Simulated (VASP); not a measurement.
OSZICAR of a VASP run on C (space group C2/m):

File OSZICAR:
```
...
DAV:   1    -0.203080609134E+02   -0.71645E-01   -0.26994E+00  3744   0.137E+01    0.106E+00
DAV:   2    -0.202559112354E+02    0.52150E-01   -0.74531E-02  4032   0.215E+00    0.552E-01
DAV:   3    -0.202373427498E+02    0.18568E-01   -0.72772E-02  4136   0.185E+00    0.142E-01
DAV:   4    -0.202372844522E+02    0.58298E-04   -0.56249E-04  5440   0.259E-01    0.119E-01
DAV:   5    -0.202371291934E+02    0.15526E-03   -0.26884E-04  4568   0.147E-01    0.115E-02
DAV:   6    -0.202371295433E+02   -0.34987E-06   -0.55133E-06  5608   0.225E-02    0.137E-02
DAV:   7    -0.202371298333E+02   -0.29009E-06   -0.78974E-07  4136   0.842E-03    0.452E-03
DAV:   8    -0.202371298385E+02   -0.51893E-08   -0.18678E-08  2480   0.128E-03
   7 F= -.20237130E+02 E0= -.20237130E+02  d E =-.655450E-20
       N       E                     dE             d eps       ncg     rms          rms(c)
DAV:   1    -0.202527911225E+02   -0.15661E-01   -0.87373E-01  7712   0.807E+00    0.610E-01
DAV:   2    -0.202372391590E+02    0.15552E-01   -0.24157E-02 10016   0.138E+00    0.324E-01
DAV:   3    -0.202314495933E+02    0.57896E-02   -0.22358E-02  9056   0.109E+00    0.746E-02
DAV:   4    -0.202314228019E+02    0.26791E-04   -0.29502E-04  8336   0.185E-01    0.580E-02
DAV:   5    -0.202313960086E+02    0.26793E-04   -0.42203E-05 10120   0.614E-02    0.716E-03
DAV:   6    -0.202313952168E+02    0.79180E-06   -0.47930E-06  9192   0.178E-02    0.658E-03
DAV:   7    -0.202313952172E+02   -0.42689E-09   -0.32863E-07  8352   0.519E-03
   8 F= -.20231395E+02 E0= -.20231395E+02  d E =-.253071E-20
       N       E                     dE             d eps       ncg     rms          rms(c)
DAV:   1    -0.202437526625E+02   -0.12357E-01   -0.44379E-01  9520   0.554E+00    0.609E-01
DAV:   2    -0.202346953658E+02    0.90573E-02   -0.12402E-02  8968   0.118E+00    0.322E-01
DAV:   3    -0.202313740104E+02    0.33214E-02   -0.10560E-02  9984   0.988E-01    0.308E-02
DAV:   4    -0.202313972652E+02   -0.23255E-04   -0.38054E-04  7360   0.201E-01    0.220E-02
DAV:   5    -0.202313954002E+02    0.18650E-05   -0.47688E-06 11152   0.219E-02    0.324E-03
DAV:   6    -0.202313952113E+02    0.18892E-06   -0.56892E-07  9032   0.741E-03    0.950E-04
DAV:   7    -0.202313952145E+02   -0.32308E-08   -0.24657E-08  4160   0.164E-03
   9 F= -.20231395E+02 E0= -.20231395E+02  d E =-.251266E-20
       N       E                     dE             d eps       ncg     rms          rms(c)
DAV:   1    -0.202403571527E+02   -0.89619E-02   -0.31430E-01  9360   0.536E+00    0.336E-01
DAV:   2    -0.202380484714E+02    0.23087E-02   -0.55640E-03  9200   0.803E-01    0.182E-01
DAV:   3    -0.202371001384E+02    0.94833E-03   -0.27580E-03 10080   0.507E-01    0.198E-02
DAV:   4    -0.202371059484E+02   -0.58101E-05   -0.12306E-04  7696   0.117E-01    0.118E-02
DAV:   5    -0.202371054004E+02    0.54805E-06   -0.23194E-06 10968   0.147E-02    0.168E-03
DAV:   6    -0.202371053719E+02    0.28478E-07   -0.60667E-08  5688   0.255E-03
  10 F= -.20237105E+02 E0= -.20237105E+02  d E =-.109937E-13
       N       E                     dE             d eps       ncg     rms          rms(c)
DAV:   1    -0.202380785346E+02   -0.97313E-03   -0.36311E-01  7096   0.419E+00    0.279E-01
DAV:   2    -0.202375824610E+02    0.49607E-03   -0.42725E-03  7760   0.558E-01    0.168E-01
DAV:   3    -0.202371038475E+02    0.47861E-03   -0.55849E-04  8944   0.195E-01    0.134E-02
DAV:   4    -0.202371048898E+02   -0.10423E-05   -0.11625E-05  8248   0.345E-02    0.629E-03
DAV:   5    -0.202371053799E+02   -0.49009E-06   -0.29698E-07  9072   0.515E-03    0.104E-03
DAV:   6    -0.202371053771E+02    0.27954E-08   -0.63544E-09  5048   0.690E-04
  11 F= -.20237105E+02 E0= -.20237105E+02  d E =-.109801E-13
       N       E                     dE             d eps       ncg     rms          rms(c)
DAV:   1    -0.202372939138E+02   -0.18853E-03   -0.32814E-01  3784   0.518E+00    0.189E-01
DAV:   2    -0.202372551858E+02    0.38728E-04   -0.38290E-03  4768   0.651E-01    0.117E-01
DAV:   3    -0.202370310451E+02    0.22414E-03   -0.30335E-04  5696   0.142E-01    0.103E-02
DAV:   4    -0.202370301293E+02    0.91581E-06   -0.56465E-06  4680   0.244E-02    0.554E-03
DAV:   5    -0.202370307330E+02   -0.60370E-06   -0.57776E-07  4976   0.612E-03    0.693E-04
DAV:   6    -0.202370307213E+02    0.11689E-07   -0.15976E-08  2648   0.119E-03
  12 F= -.20237031E+02 E0= -.20237031E+02  d E =-.106109E-12
       N       E                     dE             d eps       ncg     rms          rms(c)
DAV:   1    -0.202377986237E+02   -0.76789E-03   -0.65459E-01  3840   0.734E+00    0.276E-01
DAV:   2    -0.202376548503E+02    0.14377E-03   -0.76148E-03  4856   0.933E-01    0.169E-01
DAV:   3    -0.202371738008E+02    0.48105E-03   -0.59889E-04  5664   0.202E-01    0.163E-02
DAV:   4    -0.202371731764E+02    0.62441E-06   -0.13287E-05  4800   0.369E-02    0.733E-03
DAV:   5    -0.202371738380E+02   -0.66159E-06   -0.38628E-07  4632   0.582E-03    0.143E-03
DAV:   6    -0.202371738362E+02    0.18186E-08   -0.12675E-08  3128   0.105E-03
  13 F= -.20237174E+02 E0= -.20237174E+02  d E =-.222133E-12
       N       E                     dE             d eps       ncg     rms          rms(c)
DAV:   1    -0.202311578489E+02    0.60160E-02   -0.74135E-01  3944   0.823E+00    0.225E-01
DAV:   2    -0.202309861659E+02    0.17168E-03   -0.68276E-03  5648   0.908E-01    0.133E-01
DAV:   3    -0.202306220327E+02    0.36413E-03   -0.93728E-04  5728   0.293E-01    0.151E-02
DAV:   4    -0.202306207633E+02    0.12694E-05   -0.46747E-05  4664   0.736E-02    0.993E-03
DAV:   5    -0.202306195357E+02    0.12276E-05   -0.41715E-06  5840   0.189E-02    0.120E-03
DAV:   6    -0.202306195460E+02   -0.10244E-07   -0.15884E-07  3824   0.425E-03
  14 F= -.20230620E+02 E0= -.20230620E+02  d E =-.723231E-11
       N       E                     dE             d eps       ncg     rms          rms(c)
DAV:   1    -0.202326636337E+02   -0.20441E-02   -0.22975E+00  3984   0.146E+01    0.358E-01
DAV:   2    -0.202318511414E+02    0.81249E-03   -0.16419E-02  5448   0.143E+00    0.200E-01
DAV:   3    -0.202309257443E+02    0.92540E-03   -0.26052E-03  5400   0.490E-01    0.258E-02
DAV:   4    -0.202309279285E+02   -0.21842E-05   -0.12281E-04  4560   0.119E-01    0.169E-02
DAV:   5    -0.202309232114E+02    0.47170E-05   -0.10980E-05  5664   0.289E-02    0.103E-03
DAV:   6    -0.202309232419E+02   -0.30481E-07   -0.36022E-07  4208   0.635E-03
  15 F= -.20230923E+02 E0= -.20230923E+02  d E =-.460808E-11
       N       E                     dE             d eps       ncg     rms          rms(c)
DAV:   1    -0.202316162630E+02   -0.69305E-03   -0.11502E+00  7336   0.104E+01    0.249E-01
DAV:   2    -0.202312261749E+02    0.39009E-03   -0.81748E-03  9992   0.102E+00    0.140E-01
DAV:   3    -0.202307746600E+02    0.45151E-03   -0.12670E-03  9768   0.343E-01    0.179E-02
DAV:   4    -0.202307753818E+02   -0.72178E-06   -0.60455E-05  8376   0.841E-02    0.119E-02
DAV:   5    -0.202307730521E+02    0.23297E-05   -0.54560E-06 10448   0.204E-02    0.714E-04
DAV:   6    -0.202307730674E+02   -0.15298E-07   -0.17857E-07  6944   0.449E-03
  16 F= -.20230773E+02 E0= -.20230773E+02  d E =-.120112E-10
       N       E                     dE             d eps       ncg     rms          rms(c)
DAV:   1    -0.202329550686E+02   -0.21820E-02   -0.17011E+00  7008   0.124E+01    0.357E-01
DAV:   2    -0.202316859037E+02    0.12692E-02   -0.12464E-02  9048   0.120E+00    0.198E-01
DAV:   3    -0.202307770967E+02    0.90881E-03   -0.26731E-03  9928   0.498E-01    0.249E-02
DAV:   4    -0.202307774650E+02   -0.36828E-06   -0.12195E-04  7656   0.119E-01    0.171E-02
DAV:   5    -0.202307730490E+02    0.44160E-05   -0.10363E-05 11192   0.282E-02    0.935E-04
DAV:   6    -0.202307730697E+02   -0.20763E-07   -0.32236E-07  7288   0.613E-03
  17 F= -.20230773E+02 E0= -.20230773E+02  d E =-.120174E-10
       N       E                     dE             d eps       ncg     rms          rms(c)
DAV:   1    -0.202340145098E+02   -0.32415E-02   -0.10986E+00  3832   0.102E+01    0.199E-01
DAV:   2    -0.202345995309E+02   -0.58502E-03   -0.68693E-03  5496   0.941E-01    0.121E-01
DAV:   3    -0.202351692559E+02   -0.56973E-03   -0.14066E-03  5496   0.337E-01    0.839E-03
DAV:   4    -0.202352070585E+02   -0.37803E-04   -0.60268E-05  4824   0.843E-02    0.427E-03
DAV:   5    -0.202352248784E+02   -0.17820E-04   -0.33699E-06  5352   0.151E-02    0.800E-04
DAV:   6    -0.202352252877E+02   -0.40936E-06   -0.23109E-07  4472   0.467E-03    0.261E-04
DAV:   7    -0.202352243301E+02    0.95765E-06   -0.27758E-08  2104   0.148E-03    0.655E-05
DAV:   8    -0.202352240850E+02    0.24510E-06   -0.26463E-09  1920   0.556E-04    0.169E-05
DAV:   9    -0.202352240135E+02    0.71457E-07   -0.23433E-10  1904   0.165E-04
  18 F= -.20235224E+02 E0= -.20235224E+02  d E =-.869565E-19
       N       E                     dE             d eps       ncg     rms          rms(c)
DAV:   1    -0.202361992910E+02   -0.97521E-03   -0.21022E+00  3744   0.136E+01    0.253E-01
DAV:   2    -0.202360026395E+02    0.19665E-03   -0.88947E-03  4792   0.108E+00    0.150E-01
DAV:   3    -0.202352639140E+02    0.73873E-03   -0.24609E-03  4936   0.395E-01    0.141E-02
DAV:   4    -0.202352573422E+02    0.65718E-05   -0.78352E-05  5072   0.978E-02    0.748E-03
DAV:   5    -0.202352510658E+02    0.62764E-05   -0.21702E-05  4800   0.358E-02    0.158E-03
DAV:   6    -0.202352509869E+02    0.78844E-07   -0.81737E-07  5448   0.915E-03
  19 F= -.20235251E+02 E0= -.20235251E+02  d E =-.222051E-16
```

Question: Which electronic solver shows in the log?

Answer: It is blocked Davidson (ALGO = Normal, or the opening steps of other solvers). The INCAR had ALGO = Normal.

Question: Can the final energy be trusted as converged?

Answer: Self-consistency was reached, but this isn't the energy of the relaxed crystal. The run takes elastic constants by finite differences (IBRION = 6), so its ionic steps are displaced or strained cells, and the last energy belongs to one with a displaced atom. The undistorted cell has -20.237175 eV. It stopped with EDIFF = 1E-7, NELM = 100 (LDA (Ceperley-Alder, Perdew-Zunger), plane waves, VASP's LDA PAW potentials (set 64)).

The structure comes from a computed database's C entry (C2/m); how it stands against other phases isn't given here. It was relaxed first, which changed the volume by -6 %.
